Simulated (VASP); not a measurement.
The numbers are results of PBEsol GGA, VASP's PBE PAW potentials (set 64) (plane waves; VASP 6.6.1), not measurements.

The input files of a VASP run:

File KPOINTS:
```
k-points along high-symmetry lines
15
Line-mode
Reciprocal
  0.000000   0.000000   0.000000 ! GAMMA
  0.500000   0.000000   0.500000 ! X

  0.500000   0.000000   0.500000 ! X
  0.625000   0.250000   0.625000 ! U

  0.375000   0.375000   0.750000 ! K
  0.000000   0.000000   0.000000 ! GAMMA

  0.000000   0.000000   0.000000 ! GAMMA
  0.500000   0.500000   0.500000 ! L

  0.500000   0.500000   0.500000 ! L
  0.500000   0.250000   0.750000 ! W

  0.500000   0.250000   0.750000 ! W
  0.500000   0.000000   0.500000 ! X
```

File POSCAR:
```
Mg2Sn
1
    0.0000000000     3.3705834124     3.3705834124
    3.3705834124     0.0000000000     3.3705834124
    3.3705834124     3.3705834124     0.0000000000
Mg Sn
2 1
Direct
  0.2500000000   0.2500000000   0.2500000000
  0.7500000000   0.7500000000   0.7500000000
  0.0000000000   0.0000000000   0.0000000000
```

### INCAR
```
ALGO = Normal
EDIFF = 1E-7
ENCUT = 520
GGA = PS
ICHARG = 11
ISMEAR = 0
LASPH = .TRUE.
LCHARG = .FALSE.
LMAXMIX = 4
LORBIT = 11
LREAL = .FALSE.
LWAVE = .FALSE.
NELM = 100
PREC = Accurate
SIGMA = 0.05
SYSTEM = Mg2Sn
```

POTCAR, in this order: Mg Sn_d (PBE.64 set). Program: vasp_std. Read from the step before: CHGCAR.

The resulting files:

OSZICAR:
```
       N       E                     dE             d eps       ncg     rms          rms(c)
DAV:   1     0.865537595102E+02    0.86554E+02   -0.84738E+03  2345   0.143E+03
DAV:   2    -0.615989119337E+00   -0.87170E+02   -0.84739E+02  2405   0.306E+02
DAV:   3    -0.688815996646E+01   -0.62722E+01   -0.61089E+01  3026   0.803E+01
DAV:   4    -0.704888105985E+01   -0.16072E+00   -0.15910E+00  2777   0.138E+01
DAV:   5    -0.705534148583E+01   -0.64604E-02   -0.64588E-02  3351   0.250E+00
DAV:   6    -0.705556062781E+01   -0.21914E-03   -0.21914E-03  3063   0.366E-01
DAV:   7    -0.705556351860E+01   -0.28908E-05   -0.28913E-05  3370   0.423E-02
DAV:   8    -0.705556355741E+01   -0.38812E-07   -0.38558E-07  2735   0.504E-03
   1 F= -.70555636E+01 E0= -.70525408E+01  d E =-.604560E-02
```

**OUTCAR**
```
 val. band max:        4.2285731834   @ k =   0.0357   0.0357   0.0357

 cond. band min:       4.2293193922   @ k =   0.0536   0.0536   0.1071



 k-point     1 :       0.0000    0.0000    0.0000
  band No.  band energies     occupation
      1     -16.6329      2.00000
      2     -16.6329      2.00000
      3     -16.6329      2.00000
      4     -16.5925      2.00000
      5     -16.5925      2.00000
      6      -4.9133      2.00000
      7       4.2470      0.60504
      8       4.2470      0.60503
      9       4.2470      0.60503
     10       5.6522      0.00000
     11       6.4215      0.00000
     12       6.4215      0.00000
     13       6.4215      0.00000

 k-point     2 :       0.0357    0.0000    0.0357
  band No.  band energies     occupation
      1     -16.6329      2.00000
      2     -16.6328      2.00000
      3     -16.6328      2.00000
      4     -16.5926      2.00000
      5     -16.5925      2.00000
      6      -4.8993      2.00000
      7       4.0877      1.99993
      8       4.1814      1.81914
      9       4.1814      1.81913
     10       5.8204      0.00000
     11       6.3414      0.00000
     12       6.5087      0.00000
     13       6.5087      0.00000

 k-point     3 :       0.0714    0.0000    0.0714
  band No.  band energies     occupation
      1     -16.6330      2.00000
      2     -16.6325      2.00000
      3     -16.6325      2.00000
      4     -16.5926      2.00000
      5     -16.5924      2.00000
      6      -4.8573      2.00000
      7       3.7364      2.00000
      8       4.0113      2.00000
      9       4.0113      2.00000
     10       6.1412      0.00000
     11       6.1897      0.00000
     12       6.7431      0.00000
     13       6.7431      0.00000

 k-point     4 :       0.1071    0.0000    0.1071
  band No.  band energies     occupation
      1     -16.6332      2.00000
      2     -16.6321      2.00000
      3     -16.6321      2.00000
      4     -16.5927      2.00000
...
```

The density is held fixed in this step, so its total energy and stress have no physical meaning. Unless said otherwise, spin-orbit coupling is left out, though it shifts the bands of the heavy elements here.

The compound is Mg2Sn in the antifluorite structure. It was relaxed first.
